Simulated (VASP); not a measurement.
Crystal: CdTeO3.

```xyz
10
Lattice="0.0000 4.6257 4.6257 4.6257 0.0000 4.6257 4.6257 4.6257 0.0000" Properties=species:S:1:pos:R:3 pbc="T T T"
Cd    6.9385    6.9385    6.9385
Cd    2.3128    2.3128    2.3128
Te    4.6257    4.6257    4.6257
Te    0.0000    0.0000    0.0000
O     2.2003    4.6257    4.6257
O     4.6257    4.6257    2.2003
O     7.0511    4.6257    4.6257
O     4.6257    2.2003    4.6257
O     4.6257    7.0511    4.6257
O     4.6257    4.6257    7.0511
```

The cell was built by a generator and needn't be a form met in nature.

* Program: VASP 6.6.1
* Task: relaxation of cell and atoms
* Functional: PBE
* Potentials or basis: VASP PAW PBE potentials, release 64 (Cd, Te, O)
* Cutoff: 520 eV
* k mesh: 3 × 3 × 3
* Occupations: gaussian, width 0.15 eV
* Spin: no spin polarisation

At the start: pressure -18.2 GPa; volume 19.80 Å³/atom.

Question: Where does the relaxation end?

Answer: Over 7 steps the energy falls by 415.8 meV/atom and the volume is 14.76 Å³/atom (-25.4 %); space group Pm-3m (No. 221, to 0.05 Å).

Step by step:
```
step  energy change (eV)  largest force (eV/Å)  pressure (GPa)  volume (Å³)
   1              0.0000                0.5188          -18.20       197.95
   2             -3.8066                0.8900            5.89       140.26
   3             -3.8982                0.9976            0.43       146.15
   4             -4.0999                0.4289            1.68       145.27
   5             -4.1359                0.0747            2.31       144.76
   6             -4.1480                0.0745           -1.52       149.49
   7             -4.1580                0.0044            0.37       147.60
```

Final structure:
```xyz
10
Lattice="0.0000 4.1946 4.1946 4.1946 0.0000 4.1946 4.1946 4.1946 0.0000" Properties=species:S:1:pos:R:3 pbc="T T T"
Cd    6.2919    6.2919    6.2919
Cd    2.0973    2.0973    2.0973
Te    4.1946    4.1946    4.1946
Te    0.0000    0.0000    0.0000
O     2.0976    4.1946    4.1946
O     4.1946    4.1946    2.0976
O     6.2915    4.1946    4.1946
O     4.1946    2.0976    4.1946
O     4.1946    6.2915    4.1946
O     4.1946    4.1946    6.2915
```

Caveat: the k mesh is coarse (spacing up to 0.39 Å⁻¹), so the values aren't converged; the volume moved by over 15 % at a fixed basis, so the end points are rough.

The PBE cell relaxation behind this (10 atoms in its input) needed 3.3 min on one MPI rank of Intel Xeon Platinum 8259CL (Skylake/Cascade Lake). Launch command: `mpirun -np 1 vasp_std > vasp.out`. The host was shared with other jobs.
